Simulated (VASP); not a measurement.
# GeHBr: constrained RPA: how the levels kept from screening move one pair's Coulomb integrals

GeHBr, molecule in box, 3 atoms in the cell. PBE, constrained RPA for the effective Coulomb interaction; PAW potentials Ge_d_GW, Br_GW, H_GW (PBE set).

Room added around the molecule (Å): 8; Target states: HOMO and LUMO; Empty bands asked for: 275; Cutoff of the response function (eV): 80.

## Input

INCAR.step1:
```
SYSTEM = GeHBr
  ENCUT = 420
  PREC = Accurate
  ISMEAR = -1
  SIGMA = 0.02
  LASPH = .TRUE.
  EDIFF = 1E-7
  GGA = PE
  ALGO = Normal
  NELM = 150
  LWAVE = .TRUE.
  LCHARG = .FALSE.
```

INCAR.step2, as INCAR.step1 but for:
```
- NELM = 150
+ NELM = 40
+ NELMIN = 12
+ NBANDS = 286
+ LOPTICS = .TRUE.
```

INCAR.step3:
```
SYSTEM = GeHBr
  ENCUT = 420
  PREC = Accurate
  ISMEAR = -1
  SIGMA = 0.02
  LASPH = .TRUE.
  GGA = PE
  ALGO = CRPA
  NBANDS = 288
  ENCUTGW = 80
  PRECFOCK = Fast
  LOCALIZED_BASIS = BLOCH
  LWAVE = .FALSE.
  LCHARG = .FALSE.
  NTARGET_STATES = 11 12
```

INCAR.step4, as INCAR.step3 but for:
```
+ NCRPA_BANDS = 11 12
```

INCAR.step5 to INCAR.step6 change the same tag again: NCRPA_BANDS = 10 11 12 13, 9 10 11 12 13 14.

KPOINTS:
```
k-points
0
Gamma
  1 1 1
```

POSCAR:
```
GeHBr
1.0
    9.7200000000      0.0000000000      0.0000000000
    0.0000000000     10.2800000000      0.0000000000
    0.0000000000      0.0000000000      9.1600000000
Ge Br H
1 1 1
Direct
    0.5560288100      0.3892461100      0.5161190000
    0.5883539100      0.6107538900      0.5632696500
    0.4116460900      0.4123686800      0.4367303500
```

Commands (each step's output is kept before the next begins):
```
cat potpaw_PBE.64/Ge_d_GW/POTCAR potpaw_PBE.64/Br_GW/POTCAR potpaw_PBE.64/H_GW/POTCAR > POTCAR
cp INCAR.step1 INCAR
mpirun -np 4 vasp_std > vasp.out
cp INCAR.step2 INCAR
mpirun -np 4 vasp_std > vasp.out
cp INCAR.step3 INCAR
mpirun -np 4 vasp_std > vasp.out
rm WFULL*.tmp
cp INCAR.step4 INCAR
mpirun -np 4 vasp_std > vasp.out
rm WFULL*.tmp
cp INCAR.step5 INCAR
mpirun -np 4 vasp_std > vasp.out
rm WFULL*.tmp
cp INCAR.step6 INCAR
mpirun -np 4 vasp_std > vasp.out
```

## Result

- Smallest screened Coulomb mean in the table (eV): 6.69
- Largest (eV): 6.83

The same integrals with different levels kept from screening:

| Transitions left out of the screening | Number of target states | Screened Coulomb mean (eV) | Screened exchange between states (eV) | Bare exchange between states (eV) |
|---|---|---|---|---|
| nothing | 2 | 6.69 | 0.19 | 0.47 |
| HOMO and LUMO (bands 11 to 12) | 2 | 6.69 | 0.28 | 0.47 |
| HOMO-1 to LUMO+1 (bands 10 to 13) | 2 | 6.72 | 0.31 | 0.47 |
| HOMO-2 to LUMO+2 (bands 9 to 14) | 2 | 6.83 | 0.31 | 0.47 |

Target levels:

| Band | Energy (eV) | Occupation |
|---|---|---|
| 11 | -5.62 | 1.00 |
| 12 | -3.47 | 0.00 |

VASP 6.6.1 took 138 s on 4 cores (AMD EPYC 7R43 (Zen 3)), a shared host.
